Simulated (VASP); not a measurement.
EuSe has the cubic space group Fm-3m (No. 225), the rock salt structure, Pearson symbol cF8. Conventional cell: a = b = c = 6.0053 Å, α = β = γ = 90.00°. Eu on 4a sees 6 Se at 3.003 Å (octahedral). Se on 4b is coordinated by 6 Eu at 3.003 Å (octahedral). (Neighbours: up to the widest gap in distance over summed covalent radii, below 1.35, at either atom; cation-cation and far metal-metal contacts left out.)
(The calculation used a cell of 2 atoms; values per cell refer to that cell.)

These are PBEsol GGA, VASP's PBE PAW potentials (set 64) (plane waves; VASP) values and carry that method's errors. Settings: 480 eV cut-off, 8×8×8 Γ-centred mesh, Gaussian smearing of 0.050 eV, potentials Eu_2 Se.

The 4f electrons are frozen in the core of the lanthanide potential, so 4f levels, which can set the real gap, and their magnetism are missing.

Each relaxation starts from this cell; other phases were not tried.

Task: The cell is relaxed at 10 GPa. What happens?

Result: The volume per atom goes from 27.07 to 23.64 Å³ (-12.7 %), and the cell becomes a = 5.7397 Å, b = 5.7397 Å, c = 5.7397 Å, α = 90.00°, β = 90.00°, γ = 90.00°, space group Fm-3m. The gap on the mesh goes from 1.50 to 1.01 eV.

Task: The cell is relaxed at 15 GPa. What happens?

Result: The volume per atom goes from 27.07 to 22.53 Å³ (-16.8 %), and the cell becomes a = b = c = 5.649 Å, α = β = γ = 90.00°, space group Fm-3m. The gap on the mesh goes from 1.50 to 0.81 eV.

Failed runs are left out, and for metals the shear rows, which the mesh's noise covers.

The structure comes from a computed database's EuSe entry (Fm-3m); how it stands against other phases isn't given here.
